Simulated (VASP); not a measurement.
# Cu5C2 in VASP: settings compared

Aim: see how the results for Cu5C2 move with the level of theory and the settings. Levels: vdW-DF, vdW-DF2. Tasks: single point.

All numbers are computed with VASP 6.6.1; they aren't measurements. Logs are shortened: lines on timing, memory, paths and dates and some standing lists are left out, and cuts for length are marked.

**1. The structure**

The cell holds a slab with vacuum, 7 atoms: a = 2.556 Å, b = 2.556 Å, c = 24.948 Å, α = 90.00°, β = 90.00°, γ = 120.00°.

The cell was built by a generator and needn't be a form met in nature.

**2. Single point, vdW-DF**

Contents of INCAR:

```
SYSTEM = Cu5C2
PREC = Accurate
ENCUT = 520
EDIFF = 1E-6
ISMEAR = -1
SIGMA = 0.05
LREAL = .False.
LASPH = .True.
NELM = 100
ALGO = Normal
ISIF = 2
LWAVE = .False.
LCHARG = .False.
GGA = RE
LUSE_VDW = .True.
AGGAC = 0.0
NBANDS = 40
```

Contents of KPOINTS:

```
regular mesh
0
Gamma
  12 12 1
  0 0 0
```

Contents of POSCAR:

```
Cu5C2
1.0
    2.5560000000      0.0000000000      0.0000000000
   -1.2780000000      2.2135609321      0.0000000000
    0.0000000000      0.0000000000     24.9480000000
Cu C
5 2
Direct
    0.0000000000      0.0000000000      0.2605419272
    0.3333333333      0.6666666667      0.3441959275
    0.6666666667      0.3333333333      0.4278499278
    0.0000000000      0.0000000000      0.5115039282
    0.3333333333      0.6666666667      0.5951579285
    0.3333333333      0.6666666667      0.7394580728
    0.6666666667      0.3333333333      0.7394580728
```

Potentials or basis: VASP PAW PBE potentials, release 64 (Cu, C).

Command:

```
> cat potpaw_PBE.64/Cu/POTCAR potpaw_PBE.64/C/POTCAR > POTCAR
> mpirun -np 1 vasp_std > vasp.out
```

OUTCAR:

```text
SYSTEM = Cu5C2
   PREC = Accurate
   ENCUT = 520
   EDIFF = 1E-6
   ISMEAR = -1
   LREAL = .False.
   LASPH = .True.
   NELM = 100
   ISIF = 2
   GGA = RE

 ion  position               nearest neighbor table
   1  0.000  0.000  0.261-   2 2.56   2 2.56   2 2.56
   2  0.333  0.667  0.344-   3 2.56   1 2.56   3 2.56   1 2.56   1 2.56   3 2.56
   3  0.667  0.333  0.428-   2 2.56   2 2.56   2 2.56   4 2.56   4 2.56   4 2.56
   4  0.000  0.000  0.512-   5 2.56   5 2.56   5 2.56   3 2.56   3 2.56   3 2.56
   5  0.333  0.667  0.595-   4 2.56   4 2.56   4 2.56
   6  0.333  0.667  0.739-   7 1.48   7 1.48   7 1.48
   7  0.667  0.333  0.739-   6 1.48   6 1.48   6 1.48

  LATTYP: Found a hexagonal cell.
 ALAT       =     2.5560000000
 C/A-ratio  =     9.7605633803

  Lattice vectors:

 A1 = (   2.5560000000,   0.0000000000,   0.0000000000)
 A2 = (  -1.2780000000,   2.2135609321,   0.0000000000)
 A3 = (   0.0000000000,   0.0000000000,  24.9480000000)

Analysis of symmetry for initial positions (statically):
=====================================================================
 Subroutine PRICEL returns:
 Original cell was already a primitive cell.

 Routine SETGRP: Setting up the symmetry group for a
 hexagonal supercell.

 Subroutine GETGRP returns: Found  6 space group operations
 (whereof  6 operations were pure point group operations)
 out of a pool of 24 trial point group operations.

The static configuration has the point symmetry C_3v.

Analysis of symmetry for dynamics (positions and initial velocities):
=====================================================================
 Subroutine PRICEL returns:
 Original cell was already a primitive cell.

 Routine SETGRP: Setting up the symmetry group for a
 hexagonal supercell.

 Subroutine GETGRP returns: Found  6 space group operations
 (whereof  6 operations were pure point group operations)
 out of a pool of 24 trial point group operations.

The dynamic configuration has the point symmetry C_3v.

 Subroutine INISYM returns: Found  6 space group operations
 (whereof  6 operations are pure point group operations),
 and found     1 'primitive' translations

----------------------------------------------------------------------------------------

                                     Primitive cell

  volume of cell :     141.1523

  direct lattice vectors                    reciprocal lattice vectors
[... 96 lines left out ...]
   NFREE  =      0    steps in history (QN), initial steepest desc. (CG)
   ISIF   =      2    stress and relaxation
   ISYM   =      2    0-nonsym 1-usesym 2-fastsym
   POTIM  = 0.5000    time-step for ionic-motion
   TEBEG  =    0.0;   TEEND  =   0.0 temperature during run
   PSTRESS=    0.0 pullay stress
   NELECT =      63.0000    total number of electrons
   NUPDOWN=      -1.0000    fix difference up-down
   EMIN   =  10.00;   EMAX   =-10.00  energy-range for DOS
   EFERMI =   0.00;   METHOD = LEGACY
   ISMEAR =    -1;   SIGMA  =   0.05  broadening in eV -4-tet -1-fermi 0-gaus
   EFERMI_NEDOS =   21; number of points for ismear=-14 and -15
   IALGO  =     38    algorithm
   IMIX   =      4    mixing-type and parameters
     AMIX     =   0.40;   BMIX     =  1.00
     AMIX_MAG =   1.60;   BMIX_MAG =  1.00
  volume/ion in A,a.u.               =      20.16       136.08
  Fermi-wavevector in a.u.,A,eV,Ry     =   1.251101  2.364238 21.296565  1.565253
  Thomas-Fermi vector in A             =   2.385064
   LORBIT       =      0    0 simple, 1 ext, 2 COOP (PROOUT), +10 PAW based schemes
   GGA     = RE    functional components
   LHFCALC =     F    Hartree Fock is set to
   AEXX    =    0.0000 exact exchange contribution
   IVDW_NL    =     1    kernel type
   BPARAM     = 6.3000
   IVDW    =     0    specifies the selected vdW correction
   LEPSILON=     F    determine dielectric tensor
   LRPA    =     F    only Hartree local field effects (RPA)
 non-spin polarized calculation
  energy-cutoff  :      520.00
  volume of cell :      141.15
 maximum number of plane-waves:      3828
 NGX is ok and might be reduce to    20
   NGX =  9   NGY =  9   NGZ = 93

 number of electron      63.0000005 magnetization

 Free energy of the ion-electron system (eV)
  ---------------------------------------------------
  ext. energy  EPLUGINS =         0.00000000
  ---------------------------------------------------
  free energy    TOTEN  =       -14.44318465 eV

  energy without entropy =      -14.42452856  energy(sigma->0) =      -14.43385661

 E-fermi :   1.6599     XC(G=0):  -7.5305

 val. band max:        1.6319447162   @ k =   0.4167   0.0000   0.0000
 cond. band min:       1.6793567874   @ k =   0.2500   0.0833   0.0000
 fundamental gap:      0.0474120712
 Fermi energy:         1.6598778464

 k-point     1 :       0.0000    0.0000    0.0000
  band No.  band energies     occupation
      1     -17.0160      2.00000
      2      -7.2475      2.00000
      3      -6.4081      2.00000
      4      -5.3711      2.00000
      5      -5.0041      2.00000
      6      -3.8582      2.00000
[... 806 lines left out ...]
     39       7.6979      0.00000
     40       8.3638      0.00000

------------------------ aborting loop because EDIFF is reached ----------------------------------------

  FORCE on cell =-STRESS in cart. coord.  units (eV):
  Direction    XX          YY          ZZ          XY          YZ          ZX
  --------------------------------------------------------------------------------------
  -------------------------------------------------------------------------------------
  Total       -1.2443889     -1.2443889      2.2794436      0.0000000      0.0000000      0.0000000
  in kB      -14.1246807    -14.1246807     25.8732725      0.0000000      0.0000000      0.0000000
  external PRESSURE =      -0.7920296 kB  Pullay stress =       0.0000000 kB

 VOLUME and BASIS-vectors are now :
 -----------------------------------------------------------------------------
  energy-cutoff  :      520.00
  volume of cell :      141.15
      direct lattice vectors                 reciprocal lattice vectors
     2.556000000  0.000000000  0.000000000     0.391236307  0.225880387  0.000000000
    -1.278000000  2.213560932  0.000000000     0.000000000  0.451760774  0.000000000
     0.000000000  0.000000000 24.948000000     0.000000000  0.000000000  0.040083373

 POSITION                                       TOTAL-FORCE (eV/Angst)
 -----------------------------------------------------------------------------------
      0.00000      0.00000      6.50000         0.000000     -0.000000     -0.293528
     -0.00000      1.47571      8.58700        -0.000000      0.000000      0.034710
      1.27800      0.73785     10.67400         0.000000     -0.000000      0.004678
      0.00000      0.00000     12.76100         0.000000     -0.000000     -0.030380
     -0.00000      1.47571     14.84800        -0.000000      0.000000      0.272730
     -0.00000      1.47571     18.44800         0.000000     -0.000000     -0.001290
      1.27800      0.73785     18.44800         0.000000     -0.000000      0.013081
 -----------------------------------------------------------------------------------
    total drift:                                0.000003      0.000000      0.004031

  FREE ENERGIE OF THE ION-ELECTRON SYSTEM (eV)
  ---------------------------------------------------
  free  energy   TOTEN  =       -14.4431846544 eV

  energy  without entropy=      -14.4245285637  energy(sigma->0) =      -14.43385661

Total vdW correction in eV:     12.1405460
```

stdout:

```text
POSCAR found type information on POSCAR CuC
 POSCAR found :  2 types and       7 ions
 scaLAPACK will be used
 -----------------------------------------------------------------------------
|                                                                             |
|                                                                             |
|     You have switched on vdW-DFT.                                           |
[... 16 lines left out ...]
 -----------------------------------------------------------------------------

 LDA part: xc-table for (Slater+PW92), standard interpolation
 POSCAR, INCAR and KPOINTS ok, starting setup
 FFT: planning ... GRIDC
 FFT: planning ... GRID_SOFT
 FFT: planning ... GRID
 WAVECAR not read
 entering main loop
```

It took 5.7 min on 1 thread of Intel Xeon Platinum 8559C (Emerald Rapids), shared host; peak memory 0.67 GiB.

What came out:

| Item | Value |
| --- | --- |
| Free energy | -14.4432 eV |
| Largest force | 0.294 eV/Å |
| Band gap on the k mesh | none (metal or under the smearing width) |

Forces on the atoms (eV/Å):
```
Cu   0.000  0.000 -0.294
Cu   0.000  0.000  0.035
Cu   0.000  0.000  0.005
Cu   0.000  0.000 -0.030
Cu   0.000  0.000  0.273
C    0.000  0.000 -0.001
C    0.000  0.000  0.013
```

Caveat: the PAW data sets were made with another functional, which shifts forces and pressure a little.

**3. Single point, vdW-DF2**

Edit INCAR of step 2 so:

```diff
@@ -13,5 +13,6 @@
 LCHARG = .False.
-GGA = RE
+GGA = ML
 LUSE_VDW = .True.
 AGGAC = 0.0
+ZAB_VDW = -1.8867
 NBANDS = 40
```

KPOINTS is that of step 2.

POSCAR is that of step 2.

Potentials or basis: VASP PAW PBE potentials, release 64 (Cu, C).

Command:

```
> cat potpaw_PBE.64/Cu/POTCAR potpaw_PBE.64/C/POTCAR > POTCAR
> mpirun -np 1 vasp_std > vasp.out
```

Wall time 5.3 min (1 thread of Intel Xeon Platinum 8559C (Emerald Rapids), shared host); peak memory 0.68 GiB.

Results (log left out):

```yaml
Free_energy: -16.0860 eV
Largest_force: 0.477 eV/Å
Band_gap_on_the_k_mesh: none (metal or under the smearing width)
```

Forces on the atoms (eV/Å):
```
Cu   0.000  0.000 -0.477
Cu   0.000  0.000  0.047
Cu   0.000  0.000  0.004
Cu   0.000  0.000 -0.046
Cu   0.000  0.000  0.456
C    0.000  0.000 -0.003
C    0.000  0.000  0.019
```

Levels at points of the mesh, in eV from the Fermi level:
```tsv
k point	band 29	band 30	band 31	band 32	band 33	band 34	band 35	band 36
(0.00, 0.00, 0.00)	-1.98	-1.77	-1.77	-1.68	-1.68	-0.94	-0.13	3.18
(0.50, 0.00, 0.00)	-1.42	-0.17	0.62	1.15	1.45	1.65	1.80	4.09
```

Caveat: the PAW data sets were made with another functional, which shifts forces and pressure a little.
